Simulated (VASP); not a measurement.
# DyN (Fm-3m) in VASP: single point with PBE+U

Aim: the single point of DyN with PBE+U.

All numbers are computed with VASP 6.6.1; they aren't measurements. Logs are shortened: lines on timing, memory, paths and dates and some standing lists are left out, and cuts for length are marked.

**1. The structure**

It takes space group Fm-3m (No. 225, cubic). The conventional cell has a = 4.905 Å, b = 4.905 Å, c = 4.905 Å, α = 90.00°, β = 90.00°, γ = 90.00°. Around Dy (site symmetry m-3m) lie 6 N at 2.45 Å. N (site symmetry m-3m) is surrounded by 6 Dy at 2.45 Å.

The cell comes from a database or a generator and needn't be the stable form of this composition.

**2. Single point, PBE+U, collinear spin, typed start**

INCAR reads:

```
PREC = Accurate
ENCUT = 520
EDIFF = 1E-6
ISMEAR = 0
SIGMA = 0.05
LREAL = False
LASPH = True
NELM = 150
ALGO = Normal
ISIF = 2
LWAVE = False
LCHARG = False
ISPIN = 2
MAGMOM = 5 0
LORBIT = 11
LMAXMIX = 6
LDAU = True
LDAUTYPE = 2
LDAUL = 3 -1
LDAUU = 6 0
LDAUJ = 0 0
LDAUPRINT = 1
GGA = PE
NBANDS = 24
```

KPOINTS reads:

```
regular mesh
0
Gamma
  5 5 5
```

POSCAR reads:

```
DyN
1.0
    0.0000000000      2.4525005706      2.4525005706
    2.4525005706      0.0000000000      2.4525005706
    2.4525005706      2.4525005706      0.0000000000
Dy N
1 1
Direct
    0.5000000000      0.5000000000      0.5000000000
    0.0000000000      0.0000000000      0.0000000000
```

Potentials or basis: VASP PAW PBE potentials, release 64 (Dy, N).

Launch:

```sh
$ cat potpaw_PBE.64/Dy/POTCAR potpaw_PBE.64/N/POTCAR > POTCAR
$ mpirun -np 1 vasp_std > vasp.out
```

OUTCAR:

```text
PREC = Accurate
   ENCUT = 520
   EDIFF = 1E-6
   ISMEAR = 0
   LREAL = False
   LASPH = True
   NELM = 150
   ISIF = 2
   ISPIN = 2
   LORBIT = 11
   GGA = PE

 ion  position               nearest neighbor table
   1  0.500  0.500  0.500-   2 2.45   2 2.45   2 2.45   2 2.45   2 2.45   2 2.45
   2  0.000  0.000  0.000-   1 2.45   1 2.45   1 2.45   1 2.45   1 2.45   1 2.45

  LATTYP: Found a face centered cubic cell.
 ALAT       =     4.9050011412

  Lattice vectors:

 A1 = (   0.0000000000,   2.4525005706,   2.4525005706)
 A2 = (   2.4525005706,   0.0000000000,   2.4525005706)
 A3 = (   2.4525005706,   2.4525005706,   0.0000000000)

Analysis of symmetry for initial positions (statically):
=====================================================================
 Subroutine PRICEL returns:
 Original cell was already a primitive cell.

 Routine SETGRP: Setting up the symmetry group for a
 face centered cubic supercell.

 Subroutine GETGRP returns: Found 48 space group operations
 (whereof 48 operations were pure point group operations)
 out of a pool of 48 trial point group operations.

The static configuration has the point symmetry O_h .

Analysis of symmetry for dynamics (positions and initial velocities):
=====================================================================
 Subroutine PRICEL returns:
 Original cell was already a primitive cell.

 Routine SETGRP: Setting up the symmetry group for a
 face centered cubic supercell.

 Subroutine GETGRP returns: Found 48 space group operations
 (whereof 48 operations were pure point group operations)
 out of a pool of 48 trial point group operations.

The dynamic configuration has the point symmetry O_h .

Analysis of structural, dynamic, and magnetic symmetry:
=====================================================================
 Subroutine PRICEL returns:
 Original cell was already a primitive cell.

 Routine SETGRP: Setting up the symmetry group for a
 face centered cubic supercell.

 Subroutine GETGRP returns: Found 48 space group operations
 (whereof 48 operations were pure point group operations)
 out of a pool of 48 trial point group operations.

The overall configuration has the point symmetry O_h .

 Subroutine INISYM returns: Found 48 space group operations
 (whereof 48 operations are pure point group operations),
 and found     1 'primitive' translations

----------------------------------------------------------------------------------------

                                     Primitive cell

  volume of cell :      29.5024

  direct lattice vectors                    reciprocal lattice vectors
     0.000000000  2.452500571  2.452500571    -0.203873551  0.203873551  0.203873551
     2.452500571  0.000000000  2.452500571     0.203873551 -0.203873551  0.203873551
     2.452500571  2.452500571  0.000000000     0.203873551  0.203873551 -0.203873551

  length of vectors
     3.468359569  3.468359569  3.468359569     0.353119349  0.353119349  0.353119349

[... 113 lines left out ...]

  1.0004  0.0000  0.0028  0.0000 -0.0000 -0.0000  0.0000
  0.0000  0.9947  0.0000 -0.0000  0.0000 -0.0000 -0.0000
  0.0028  0.0000  0.9990 -0.0000 -0.0000  0.0000  0.0000
  0.0000 -0.0000 -0.0000  1.0025  0.0000  0.0000 -0.0000
 -0.0000  0.0000 -0.0000  0.0000  0.9990 -0.0000 -0.0028
 -0.0000 -0.0000  0.0000  0.0000 -0.0000  0.9968  0.0000
  0.0000 -0.0000  0.0000 -0.0000 -0.0028  0.0000  1.0004

spin component  2

  0.2768  0.0000 -0.3422  0.0000 -0.0000  0.0000  0.0000
  0.0000  0.0005  0.0000  0.0000 -0.0000  0.0000  0.0000
 -0.3422  0.0000  0.4535 -0.0000  0.0000 -0.0000 -0.0000
  0.0000  0.0000 -0.0000  0.0118  0.0000  0.0000 -0.0000
 -0.0000 -0.0000  0.0000  0.0000  0.4535  0.0000  0.3422
  0.0000  0.0000 -0.0000  0.0000  0.0000  0.7186 -0.0000
  0.0000  0.0000 -0.0000 -0.0000  0.3422 -0.0000  0.2768

 occupancies and eigenvectors

  o =  0.0005  v =  0.0000  0.0000  0.0000  0.0000  0.0000  0.0000  0.0000 -0.0000 -1.0000 -0.0000  0.0000 -0.0000  0.0000  0.0000      0.0000  0.0000  0.0000  0.0000  0.0000  0.0000  0.0000  0.0000  0.0000  0.0000  0.0000  0.0000  0.0000  0.0000
  o =  0.0118  v =  0.0000  0.0000  0.0000  0.0000  0.0000  0.0000  0.0000  0.0006  0.0000  0.0005 -0.0001 -0.6124 -0.0000  0.7906      0.0000  0.0000  0.0000  0.0000  0.0000  0.0000  0.0000  0.0000  0.0000  0.0000  0.0000  0.0000  0.0000  0.0000
  o =  0.0118  v =  0.0000  0.0000  0.0000  0.0000  0.0000  0.0000  0.0000  0.7906 -0.0000  0.6124  0.0000  0.0005  0.0000 -0.0006      0.0000  0.0000  0.0000  0.0000  0.0000  0.0000  0.0000  0.0000  0.0000  0.0000  0.0000  0.0000  0.0000  0.0000
  o =  0.0118  v =  0.0000  0.0000  0.0000  0.0000  0.0000  0.0000  0.0000 -0.0000  0.0000 -0.0000  1.0000 -0.0001 -0.0000  0.0001      0.0000  0.0000  0.0000  0.0000  0.0000  0.0000  0.0000  0.0000  0.0000  0.0000  0.0000  0.0000  0.0000  0.0000
  o =  0.7186  v =  0.0000  0.0000  0.0000  0.0000  0.0000  0.0000  0.0000  0.0000 -0.0000 -0.0000 -0.0000 -0.0001 -1.0000 -0.0001      0.0000  0.0000  0.0000  0.0000  0.0000  0.0000  0.0000  0.0000  0.0000  0.0000  0.0000  0.0000  0.0000  0.0000
  o =  0.7186  v =  0.0000  0.0000  0.0000  0.0000  0.0000  0.0000  0.0000  0.0000 -0.0000 -0.0000  0.0000  0.7906 -0.0002  0.6124      0.0000  0.0000  0.0000  0.0000  0.0000  0.0000  0.0000  0.0000  0.0000  0.0000  0.0000  0.0000  0.0000  0.0000
  o =  0.7186  v =  0.0000  0.0000  0.0000  0.0000  0.0000  0.0000  0.0000  0.6124  0.0000 -0.7906  0.0000 -0.0000  0.0000  0.0000      0.0000  0.0000  0.0000  0.0000  0.0000  0.0000  0.0000  0.0000  0.0000  0.0000  0.0000  0.0000  0.0000  0.0000
  o =  0.9947  v = -0.0000 -1.0000  0.0000 -0.0000  0.0000 -0.0000 -0.0000  0.0000  0.0000  0.0000  0.0000  0.0000  0.0000  0.0000      0.0000  0.0000  0.0000  0.0000  0.0000  0.0000  0.0000  0.0000  0.0000  0.0000  0.0000  0.0000  0.0000  0.0000
  o =  0.9968  v = -0.0000  0.0000  0.0001  0.0000 -0.0030 -1.0000 -0.0023  0.0000  0.0000  0.0000  0.0000  0.0000  0.0000  0.0000      0.0000  0.0000  0.0000  0.0000  0.0000  0.0000  0.0000  0.0000  0.0000  0.0000  0.0000  0.0000  0.0000  0.0000
  o =  0.9968  v =  0.0007  0.0000 -0.0008 -0.0000  0.7906 -0.0037  0.6124  0.0000  0.0000  0.0000  0.0000  0.0000  0.0000  0.0000      0.0000  0.0000  0.0000  0.0000  0.0000  0.0000  0.0000  0.0000  0.0000  0.0000  0.0000  0.0000  0.0000  0.0000
  o =  0.9968  v =  0.6124 -0.0000 -0.7906 -0.0000 -0.0008 -0.0001 -0.0007  0.0000  0.0000  0.0000  0.0000  0.0000  0.0000  0.0000      0.0000  0.0000  0.0000  0.0000  0.0000  0.0000  0.0000  0.0000  0.0000  0.0000  0.0000  0.0000  0.0000  0.0000
  o =  1.0025  v =  0.0000 -0.0000 -0.0000  1.0000  0.0011  0.0000 -0.0014  0.0000  0.0000  0.0000  0.0000  0.0000  0.0000  0.0000      0.0000  0.0000  0.0000  0.0000  0.0000  0.0000  0.0000  0.0000  0.0000  0.0000  0.0000  0.0000  0.0000  0.0000
  o =  1.0025  v = -0.0000 -0.0000 -0.0000  0.0017 -0.6124  0.0000  0.7906  0.0000  0.0000  0.0000  0.0000  0.0000  0.0000  0.0000      0.0000  0.0000  0.0000  0.0000  0.0000  0.0000  0.0000  0.0000  0.0000  0.0000  0.0000  0.0000  0.0000  0.0000
  o =  1.0025  v =  0.7906  0.0000  0.6124  0.0000 -0.0000 -0.0000  0.0000  0.0000  0.0000  0.0000  0.0000  0.0000  0.0000  0.0000      0.0000  0.0000  0.0000  0.0000  0.0000  0.0000  0.0000  0.0000  0.0000  0.0000  0.0000  0.0000  0.0000  0.0000

 number of electron      25.0000004 magnetization       4.9516232

 Free energy of the ion-electron system (eV)
  ---------------------------------------------------
  ext. energy  EPLUGINS =         0.00000000
  ---------------------------------------------------
  free energy    TOTEN  =       -17.09704703 eV

  energy without entropy =      -17.09135269  energy(sigma->0) =      -17.09419986

 E-fermi :   3.3347     XC(G=0): -11.8408

 val. band max:        3.3290334780   @ k =   0.4000   0.0000   0.0000
 cond. band min:       3.3416659950   @ k =  -0.2000   0.2000   0.0000
 fundamental gap:      0.0126325170
 Fermi energy:         3.3346683905

 spin component 1

 k-point     1 :       0.0000    0.0000    0.0000
  band No.  band energies     occupation
      1     -42.2055      1.00000
      2     -17.5824      1.00000
      3     -17.5824      1.00000
      4     -17.5824      1.00000
      5      -9.6584      1.00000
      6      -2.2178      1.00000
[... 259 lines left out ...]
     23      18.3905      0.00000
     24      20.4077      0.00000
 Fermi energy:         3.3346683905

 spin component 2

 k-point     1 :       0.0000    0.0000    0.0000
  band No.  band energies     occupation
      1     -40.0885      1.00000
      2     -16.0497      1.00000
      3     -16.0497      1.00000
      4     -16.0497      1.00000
      5      -9.4750      1.00000
      6       3.3221      0.63879
[... 259 lines left out ...]
     23      19.2060      0.00000
     24      20.9801      0.00000

------------------------ aborting loop because EDIFF is reached ----------------------------------------

  FORCE on cell =-STRESS in cart. coord.  units (eV):
  Direction    XX          YY          ZZ          XY          YZ          ZX
  --------------------------------------------------------------------------------------
  -------------------------------------------------------------------------------------
  Total        0.5635210      0.5635210      0.5635210      0.0000000      0.0000000      0.0000000
  in kB       30.6029519     30.6029519     30.6029519      0.0000000      0.0000000      0.0000000
  external PRESSURE =      30.6029519 kB  Pullay stress =       0.0000000 kB

 VOLUME and BASIS-vectors are now :
 -----------------------------------------------------------------------------
  energy-cutoff  :      520.00
  volume of cell :       29.50
      direct lattice vectors                 reciprocal lattice vectors
     0.000000000  2.452500571  2.452500571    -0.203873551  0.203873551  0.203873551
     2.452500571  0.000000000  2.452500571     0.203873551 -0.203873551  0.203873551
     2.452500571  2.452500571  0.000000000     0.203873551  0.203873551 -0.203873551

 POSITION                                       TOTAL-FORCE (eV/Angst)
 -----------------------------------------------------------------------------------
      2.45250      2.45250      2.45250        -0.000000     -0.000000     -0.000000
      0.00000      0.00000      0.00000         0.000000      0.000000      0.000000
 -----------------------------------------------------------------------------------
    total drift:                                0.000000      0.000000      0.000000

  FREE ENERGIE OF THE ION-ELECTRON SYSTEM (eV)
  ---------------------------------------------------
  free  energy   TOTEN  =       -17.0970470252 eV

  energy  without entropy=      -17.0913526911  energy(sigma->0) =      -17.09419986

 total charge

# of ion       s       p       d       f       tot
--------------------------------------------------
    1        2.100   5.933   0.605   9.175  17.813
    2        1.253   2.390   0.000   0.000   3.643
--------------------------------------------------
tot          3.353   8.324   0.605   9.175  21.456

 magnetization (x)

# of ion       s       p       d       f       tot
--------------------------------------------------
    1        0.003  -0.053   0.024   4.797   4.771
    2       -0.002   0.068   0.000   0.000   0.065
--------------------------------------------------
tot          0.001   0.015   0.024   4.797   4.836
```

Run time: 69 s. Hardware: 1 thread of Intel Xeon Platinum 8488C (Sapphire Rapids), shared host; peak memory 0.19 GiB.

Results:

```yaml
Free_energy: -17.0970 eV
Pressure: 3.1 GPa
Band_gap_on_the_k_mesh: none (metal or under the smearing width)
Net_moment: 4.95 μB per cell
Site_moments: Dy +4.77; N +0.07 μB
Valence_electrons_inside_the_program's_atomic_spheres: Dy 17.81; N 3.64
```

Levels at points of the mesh, in eV from the Fermi level:
Spin up:
```
           k point  band 12  band 13  band 14  band 15  band 16  band 17  band 18  band 19
(0.00, 0.00, 0.00)    -4.55     0.22     0.22     0.22     3.51     3.51     3.51     3.94
```
Spin down:
```csv
k point,band 7,band 8,band 9,band 10,band 11,band 12,band 13,band 14
"(0.00, 0.00, 0.00)",-0.01,-0.01,0.01,0.01,0.01,3.89,3.89,3.89
```

Eigenvalues of the final occupation matrices:
| site | spin | trace | eigenvalues |
| --- | --- | --- | --- |
| site 1 f | 1 | 6.99 | 0.99 1.00 1.00 1.00 1.00 1.00 1.00 |
| site 1 f | 2 | 2.19 | 0.00 0.01 0.01 0.01 0.72 0.72 0.72 |

Caveat: the k mesh is coarse (spacing up to 0.44 Å⁻¹), so the values aren't converged; the magnetic or orbital state may not be the lowest; spin-orbit coupling is left out, which moves the levels of the heavy elements.
